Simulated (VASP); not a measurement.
Method: HSE06 screened hybrid (exact exchange on a k-mesh reduced by 3x3x1) with D3 dispersion (Becke-Johnson damping), VASP's PBE PAW potentials (set 64) (plane waves; VASP 6.6.1).

A VASP calculation is set up with these files.

### KPOINTS
```
Regular mesh
0
G
 12 12 1
```

INCAR:
```
SYSTEM = PtSe2, 2 layers
PREC = Normal
ENCUT = 400
EDIFF = 1E-5
NELM = 50
ALGO = Normal
LREAL = .FALSE.
LASPH = .TRUE.
ISMEAR = 0
SIGMA = 0.05
GGA = PE
IVDW = 12
LMAXMIX = 6
LWAVE = .FALSE.
LCHARG = .FALSE.
NELMIN = 4
SYMPREC = 1E-4
HFSCREEN = 0.2
AEXX = 0.25
LHFCALC = .TRUE.
PRECFOCK = Fast
ISYM = 3
ISIF = 0
LVHAR = .TRUE.
NKREDX = 3
NKREDY = 3
```

File POSCAR:
```
PtSe2, 2 layers
1
    3.7333235690     0.0000000000     0.0000000000
   -1.8666617845     3.2331532987    -0.0000000000
   -0.0000000000     0.0000000000    23.6286731596
Se Pt
4 2
Direct
  0.6666670000   0.3333330000   0.3372245612
  0.3333330000   0.6666670000   0.4480393112
  0.6666670000   0.3333330000   0.5519606888
  0.3333330000   0.6666670000   0.6627754388
  0.0000000000   1.0000000000   0.3932306701
  0.0000000000   0.0000000000   0.6067693299
```

POTCAR, in this order: Se Pt (PBE.64 set). Program: vasp_std. Read from the step before: WAVECAR.

What VASP printed:

**stdout**
```
 POSCAR found type information on POSCAR SePt
 POSCAR found :  2 types and       6 ions
 Reading from existing POTCAR
 Reading from existing POTCAR

 -----------------------------------------------------------------------------
|                                                                             |
|     EEEEEEE  RRRRRR   RRRRRR   OOOOOOO  RRRRRR      ###     ###     ###     |
|     E        R     R  R     R  O     O  R     R     ###     ###     ###     |
|     E        R     R  R     R  O     O  R     R     ###     ###     ###     |
|     EEEEE    RRRRRR   RRRRRR   O     O  RRRRRR       #       #       #      |
|     E        R   R    R   R    O     O  R   R                               |
|     E        R    R   R    R   O     O  R    R      ###     ###     ###     |
|     EEEEEEE  R     R  R     R  OOOOOOO  R     R     ###     ###     ###     |
|                                                                             |
|     Unsupported xc functional, please specify VDW_S6, VDW_S8, VDW_A1        |
|     and VDW_A2 in the INCAR file.                                           |
|                                                                             |
|       ---->  I REFUSE TO CONTINUE WITH THIS SICK JOB ... BYE!!! <----       |
|                                                                             |
 -----------------------------------------------------------------------------
```

VASP stops with an error: Unsupported xc functional, please specify VDW_S6, VDW_S8, VDW_A1 and VDW_A2 in the INCAR file. ----> I REFUSE TO CONTINUE WITH THIS SICK JOB ... BYE!!! <----

Exact exchange is summed on a reduced mesh (NKRED).

The cell is a sheet with vacuum, built from PtSe2 (1T layered).
